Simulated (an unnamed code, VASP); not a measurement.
## Cross-check of Ga2AsP between VASP and the unnamed code

Wanted: the spread between two codes on one cell, functional and k mesh. The cell is taken from a series of runs on this material, whose earlier steps may have relaxed, scaled, displaced or heated it; both programs get it as it stands.

Program: the unnamed code. Level of theory: plane waves, with VASP 6.6.1 beside it; PBEsol. Results are calculated unless marked as measured.

## (1) Set-up

Symmetry: Ima2, No. 46, orthorhombic system. The conventional cell has a = 7.851 Å, b = 7.851 Å, c = 11.103 Å, α = 90.00°, β = 90.00°, γ = 90.00°. Nearest to As lie 4 Ga at 2.40 Å. Ga has 3 As at 2.40 Å and 1 P at 2.40 Å nearest. Ga has 2 As at 2.40 Å and 2 P at 2.40 Å nearest. Nearest to Ga lie 3 P at 2.40 Å and 1 As at 2.40 Å. Nearest to P lie 4 Ga at 2.40 Å. Farther neighbours are not listed.

Coordinates:

```xyz
16
Lattice="0.0000 5.5515 5.5515 5.5515 0.0000 5.5515 5.5515 5.5515 0.0000" Properties=species:S:1:pos:R:3 pbc="T T T"
As    9.7151    6.9394    6.9394
As    4.1636    6.9394    6.9394
As    6.9394    6.9394    9.7151
As    9.7151    9.7151    9.7151
Ga    0.0000    0.0000    0.0000
Ga    2.7757    2.7757    0.0000
Ga    2.7757    0.0000    2.7757
Ga    5.5515    2.7757    2.7757
Ga    0.0000    2.7757    2.7757
Ga    2.7757    5.5515    2.7757
Ga    2.7757    2.7757    5.5515
Ga    5.5515    5.5515    5.5515
P     4.1636    4.1636    4.1636
P     6.9394    6.9394    4.1636
P     6.9394    4.1636    6.9394
P     6.9394    9.7151    6.9394
```

## (2) VASP: relaxation of cell and atoms, PBEsol, pair 1

The relaxed volume is the usual yardstick between codes: in a stiff, nearly cubic crystal its relative difference is about their pressure difference at one cell divided by the bulk modulus.

Lines of VASP's logs that name or quote its potential files are left out.

INCAR reads:

```
SYSTEM = Ga2AsP
PREC = Accurate
ENCUT = 500
EDIFF = 1E-07
NELM = 120
ISMEAR = -1
SIGMA = 0.02
LREAL = .FALSE.
ALGO = Normal
GGA = PS
NBANDS = 89
LORBIT = 11
LWAVE = .FALSE.
LCHARG = .FALSE.
ISIF = 3
IBRION = 2
NSW = 80
EDIFFG = -0.005
LASPH = .TRUE.
GGA_COMPAT = .FALSE.
NELMIN = 4
EFERMI = MIDGAP
KPAR = 4
```

POSCAR reads:

```
Ga2AsP
1.0
    0.0000000000      5.5515000000      5.5515000000
    5.5515000000      0.0000000000      5.5515000000
    5.5515000000      5.5515000000      0.0000000000
As Ga P
4 8 4
Direct
    0.3750000000      0.8750000000      0.8750000000
    0.8750000000      0.3750000000      0.3750000000
    0.8750000000      0.8750000000      0.3750000000
    0.8750000000      0.8750000000      0.8750000000
    0.0000000000      0.0000000000      0.0000000000
    0.0000000000      0.0000000000      0.5000000000
    0.0000000000      0.5000000000      0.0000000000
    0.0000000000      0.5000000000      0.5000000000
    0.5000000000      0.0000000000      0.0000000000
    0.5000000000      0.0000000000      0.5000000000
    0.5000000000      0.5000000000      0.0000000000
    0.5000000000      0.5000000000      0.5000000000
    0.3750000000      0.3750000000      0.3750000000
    0.3750000000      0.3750000000      0.8750000000
    0.3750000000      0.8750000000      0.3750000000
    0.8750000000      0.3750000000      0.8750000000
```

KPOINTS reads:

```
Automatic mesh
0
Gamma
4 4 4
0 0 0
```

PAW data sets: As, Ga_d and P (PBE family, release 64).

Command:

```sh
$ mpirun -np 4 vasp_std
```

Numbers of over 12 decimals in the logs are rounded to 6 here.

Log:

```text
[banner, memory and clock lines left out]
running    4 mpi-ranks, on    1 nodes
 distrk:  each k-point on    1 cores,    4 groups
 distr:  one band on    1 cores,    1 groups

 POSCAR found type information on POSCAR AsGaP
 POSCAR found :  3 types and      16 ions
|                                                                             |
|               ----> ADVICE to this user running VASP <----                  |
|                                                                             |
|     You enforced a specific xc type in the INCAR file but a different       |
|     [... a line on the potential file left out ...]
|     I HOPE YOU KNOW WHAT YOU ARE DOING!                                     |
|                                                                             |

 LDA part: xc-table for (Slater+PW92), standard interpolation
 POSCAR, INCAR and KPOINTS ok, starting setup
 FFT: planning ... GRIDC
 FFT: planning ... GRID_SOFT
 FFT: planning ... GRID
 WAVECAR not read
 entering main loop
       N       E                     dE             d eps       ncg     rms          rms(c)
DAV:   1     0.151892445713E+04    0.15189E+04   -0.59772E+04  3604   0.230E+03
DAV:   2     0.263367255942E+03   -0.12556E+04   -0.12005E+04  3260   0.673E+02
DAV:   3    -0.488531213087E+02   -0.31222E+03   -0.29267E+03  4006   0.214E+02
DAV:   4    -0.757506250597E+02   -0.26898E+02   -0.26406E+02  3634   0.615E+01
DAV:   5    -0.776500147607E+02   -0.18994E+01   -0.18896E+01  4584   0.169E+01    0.101E+01
DAV:   6    -0.760070285351E+02    0.16430E+01   -0.32367E+00  4592   0.151E+01    0.575E+00
DAV:   7    -0.757543500474E+02    0.25268E+00   -0.13649E+00  3817   0.455E+00    0.206E+00
DAV:   8    -0.757449318396E+02    0.94182E-02   -0.25941E-01  3775   0.587E+00    0.397E-01
DAV:   9    -0.757470537001E+02   -0.21219E-02   -0.43239E-02  4052   0.322E+00    0.145E-01
DAV:  10    -0.757480976908E+02   -0.10440E-02   -0.15460E-02  4470   0.815E-01    0.111E-01
DAV:  11    -0.757485169921E+02   -0.41930E-03   -0.26198E-03  3608   0.536E-01    0.382E-02
DAV:  12    -0.757485784401E+02   -0.61448E-04   -0.57091E-04  3736   0.398E-01    0.201E-02
DAV:  13    -0.757486206582E+02   -0.42218E-04   -0.33424E-04  4454   0.161E-01    0.109E-02
DAV:  14    -0.757486318186E+02   -0.11160E-04   -0.10921E-04  3788   0.857E-02    0.724E-03
DAV:  15    -0.757486322175E+02   -0.39891E-06   -0.12654E-05  4564   0.531E-02    0.294E-03
DAV:  16    -0.757486326451E+02   -0.42762E-06   -0.56848E-06  4336   0.212E-02    0.824E-04
DAV:  17    -0.757486326970E+02   -0.51907E-07   -0.10815E-06  3110   0.972E-03    0.434E-04
DAV:  18    -0.757486327039E+02   -0.68321E-08   -0.12793E-07  2024   0.586E-03
   1 F= -.75748633E+02 E0= -.75748633E+02  d E =-.757486E+02
[...]
2 F= -.75870839E+02 E0= -.75870839E+02  d E =-.122206E+00
[...]
3 F= -.75884810E+02 E0= -.75884810E+02  d E =-.136178E+00
[...]
4 F= -.75886613E+02 E0= -.75886613E+02  d E =-.180259E-02
[...]
5 F= -.75886626E+02 E0= -.75886626E+02  d E =-.181570E-02
 curvature:  -0.51 expect dE=-0.346E-03 dE for cont linesearch -0.384E-07
 trial: gam= 0.18615 g(F)=  0.337E-03 g(S)=  0.345E-03 ort = 0.166E-04 (trialstep = 0.108E+01)
 search vector abs. value=  0.815E-03
 bond charge predicted
       N       E                     dE             d eps       ncg     rms          rms(c)
DAV:   1    -0.758880747142E+02   -0.14488E-02   -0.81308E-02  4952   0.153E+00    0.230E-01
DAV:   2    -0.758872900754E+02    0.78464E-03   -0.67481E-03  4292   0.609E-01    0.103E-01
DAV:   3    -0.758870309205E+02    0.25915E-03   -0.86634E-04  4694   0.185E-01    0.283E-02
DAV:   4    -0.758870094288E+02    0.21492E-04   -0.17880E-04  3556   0.153E-01    0.111E-02
DAV:   5    -0.758870083485E+02    0.10804E-05   -0.31702E-05  3808   0.771E-02    0.682E-03
DAV:   6    -0.758870086379E+02   -0.28947E-06   -0.19292E-05  4736   0.270E-02    0.243E-03
DAV:   7    -0.758870087654E+02   -0.12748E-06   -0.25518E-06  3616   0.169E-02    0.872E-04
DAV:   8    -0.758870088349E+02   -0.69464E-07   -0.77268E-07  2662   0.811E-03
   6 F= -.75887009E+02 E0= -.75887009E+02  d E =-.382896E-03
 trial-energy change:   -0.000383  1 .order   -0.000385   -0.000737   -0.000032
 step:   1.1258(harm=  1.1249)  dis= 0.00160  next Energy=   -75.887010 (dE=-0.384E-03)
 reached required accuracy - stopping structural energy minimisation
```

Hardware: 4 MPI ranks of Intel Xeon 6975P-C (Granite Rapids), shared host.

OUTCAR, selected parts (step 2):

```text
ion  position               nearest neighbor table
   1  0.375  0.875  0.875-   5 2.40  10 2.40  11 2.40   9 2.40
   2  0.875  0.375  0.375-   6 2.40   7 2.40  12 2.40   8 2.40
   3  0.875  0.875  0.375-   5 2.40   8 2.40  10 2.40   6 2.40
   4  0.875  0.875  0.875-   6 2.40   7 2.40   9 2.40   5 2.40
   5  0.000  0.000  0.000-   1 2.40   3 2.40  16 2.40   4 2.40
   6  0.000  0.000  0.500-   2 2.40   4 2.40  15 2.40   3 2.40
   7  0.000  0.500  0.000-   2 2.40   4 2.40  14 2.40  16 2.40
   8  0.000  0.500  0.500-   3 2.40  13 2.40  16 2.40   2 2.40
   9  0.500  0.000  0.000-   4 2.40  14 2.40  15 2.40   1 2.40
  10  0.500  0.000  0.500-   1 2.40   3 2.40  13 2.40  15 2.40
  11  0.500  0.500  0.000-   1 2.40  13 2.40  16 2.40  14 2.40
  12  0.500  0.500  0.500-   2 2.40  14 2.40  15 2.40  13 2.40
  13  0.375  0.375  0.375-   8 2.40  10 2.40  11 2.40  12 2.40
  14  0.375  0.375  0.875-   7 2.40   9 2.40  12 2.40  11 2.40
  15  0.375  0.875  0.375-   6 2.40   9 2.40  12 2.40  10 2.40
  16  0.875  0.375  0.875-   5 2.40   8 2.40  11 2.40   7 2.40

  LATTYP: Found a face centered cubic cell.
 ALAT       =    11.1030000000

 Subroutine GETGRP returns: Found  4 space group operations
 (whereof  2 operations were pure point group operations)

The static configuration has the point symmetry C_1h.
 The point group associated with its full space group is C_2v.

 Found     18 irreducible k-points:

   k-points           NKPTS =     18   k-points in BZ     NKDIM =     18   number of bands    NBANDS=     89

   dimension x,y,z NGX =    60 NGY =   60 NGZ =   60
   dimension x,y,z NGXF=   120 NGYF=  120 NGZF=  120

   ENCUT  =  500.0 eV  36.75 Ry    6.06 a.u.  14.31 14.31 14.31*2*pi/ulx,y,z

   NELECT =     144.0000    total number of electrons

 k-points in reciprocal lattice and weights: Automatic mesh
   0.00000000  0.00000000  0.00000000       0.016
   0.25000000  0.00000000  0.00000000       0.062
   0.00000000  0.00000000  0.25000000       0.062
   0.50000000  0.00000000  0.00000000       0.031
   0.00000000  0.00000000  0.50000000       0.031
   0.25000000  0.25000000  0.00000000       0.031
   0.00000000  0.25000000  0.25000000       0.062
   0.50000000  0.25000000  0.00000000       0.062
   0.00000000  0.50000000  0.25000000       0.125
[...]
-0.25000000  0.50000000  0.25000000       0.062
   0.25000000 -0.25000000  0.50000000       0.031

 average (electrostatic) potential at core
       1 -49.6373       2 -49.6373       3 -49.6025       4 -49.6025       5 -65.6383
       6 -65.6383       7 -65.7204       8 -65.7204       9 -65.7204      10 -65.7204
      11 -65.8021      12 -65.8021      13 -84.0135      14 -84.0135      15 -83.9811
      16 -83.9811

 E-fermi :   4.7436

 k-point     1 :       0.0000    0.0000    0.0000
  band No.  band energies     occupation
    ...
     68       3.2029      2.00000
     69       3.2673      2.00000
     70       4.2078      2.00000
     71       4.2366      2.00000
     72       4.2462      2.00000
     73       5.2411      0.00000
     74       5.3904      0.00000
     75       5.4109      0.00000
     76       5.4349      0.00000
     77       5.4444      0.00000
    ...

 k-point     2 :       0.2500    0.0000    0.0000
  band No.  band energies     occupation
    ...
     68       2.7976      2.00000
     69       3.1775      2.00000
     70       3.2079      2.00000
     71       3.9987      2.00000
     72       4.0119      2.00000
     73       5.5377      0.00000
     74       5.7500      0.00000
     75       5.8675      0.00000
     76       5.9251      0.00000
     77       6.1726      0.00000
    ...

 k-point     3 :       0.0000    0.0000    0.2500
  band No.  band energies     occupation
    ...
     68       2.7877      2.00000
     69       3.1946      2.00000
     70       3.2492      2.00000
     71       3.9664      2.00000
     72       3.9976      2.00000
     73       5.5513      0.00000
     74       5.7543      0.00000
     75       5.8690      0.00000
     76       5.9273      0.00000
     77       6.1546      0.00000
    ...

  Total        0.0106537      0.0106537     -0.0007420     -0.0027613      0.0000000      0.0000000
  in kB        0.0499603      0.0499603     -0.0034794     -0.0129490      0.0000000      0.0000000
  external PRESSURE =       0.0321471 kB  Pullay stress =       0.0000000 kB

  energy-cutoff  :      500.00
  volume of cell :      341.65
      direct lattice vectors                 reciprocal lattice vectors
    -0.000506068  5.548921294  5.548013076    -0.090099386  0.090099386  0.090122354
     5.548921294 -0.000506068  5.548013076     0.090099386 -0.090099386  0.090122354
     5.548415226  5.548415226  0.000000000     0.090115822  0.090115822 -0.090122354

 POSITION                                       TOTAL-FORCE (eV/Angst)
 -----------------------------------------------------------------------------------
      9.70780      6.93745      6.93548         0.001996     -0.001996     -0.001581
      4.16324      6.93359      6.93548        -0.001996      0.001996     -0.001581
      6.93552      6.93552      9.70648         0.000000      0.000000     -0.000500
      9.70973      9.70973      9.70648         0.000000      0.000000     -0.000500
      5.57402     11.07123      5.57741        -0.002395      0.002395      0.001015
      8.29702      2.79981      5.57741         0.002395     -0.002395      0.001015
      8.26888      5.55155      2.77370        -0.000727      0.001883      0.001396
      5.54528      2.82795      2.77370        -0.001883      0.000727      0.001396
      0.05374      2.77107      2.77370         0.000727     -0.001883      0.001396
      2.77734      5.49468      2.77370         0.001883     -0.000727      0.001396
      2.74974      2.79867      5.52009        -0.000417      0.000417     -0.001776
      5.57288      5.52395      5.52009         0.000417     -0.000417     -0.001776
      4.16131      4.16131      4.16166        -0.000000     -0.000000      0.000870
      6.93552      6.93552      4.16166        -0.000000     -0.000000      0.000870
      6.93470      4.16213      6.93557        -0.003139      0.003139     -0.000820
      6.93634      9.70891      6.93557         0.003139     -0.003139     -0.000820
 -----------------------------------------------------------------------------------
    total drift:                               -0.000002     -0.000002      0.000324

  FREE ENERGIE OF THE ION-ELECTRON SYSTEM (eV)
  ---------------------------------------------------
  free  energy   TOTEN  =       -75.8870088349 eV

  energy  without entropy=      -75.8870088349  energy(sigma->0) =      -75.88700883

 reached required accuracy - stopping structural energy minimisation

 total charge
# of ion       s       p       d       tot
------------------------------------------
    1        1.208   1.612   0.032   2.852
    2        1.208   1.612   0.032   2.852
    3        1.208   1.615   0.033   2.856
    4        1.208   1.615   0.033   2.856
    5        0.879   0.846  10.004  11.729
    6        0.879   0.846  10.004  11.729
    7        0.873   0.829  10.003  11.706
    8        0.873   0.829  10.003  11.706
    9        0.873   0.829  10.003  11.706
   10        0.873   0.829  10.003  11.706
   11        0.867   0.811  10.002  11.680
   12        0.867   0.811  10.002  11.680
   13        1.020   1.489   0.000   2.509
   14        1.020   1.489   0.000   2.509
   15        1.020   1.492   0.000   2.512
   16        1.020   1.492   0.000   2.512
--------------------------------------------------
tot         15.898  19.047  80.155 115.100

[... 3 further parts left out ...]
```

The run keeps the 4 symmetry operations of its start, so it cannot find a distortion of lower symmetry.

(Continued in part 2 of 2.)

[Lines on the potential files, build, host, timing and source positions are cut from VASP's logs without a mark.]

[Logs are printed without paths, hosts, clocks, repeated set-up lines and the standing remarks that a program may print on its own settings, such as how far it seeks lower states.]

[Hosts, paths, dates, database ids (printed as entryN), source tags and the programs' standing remarks are cut or masked in the printed files.]

[VASP runs that did not converge can be left out without a line of their own.]
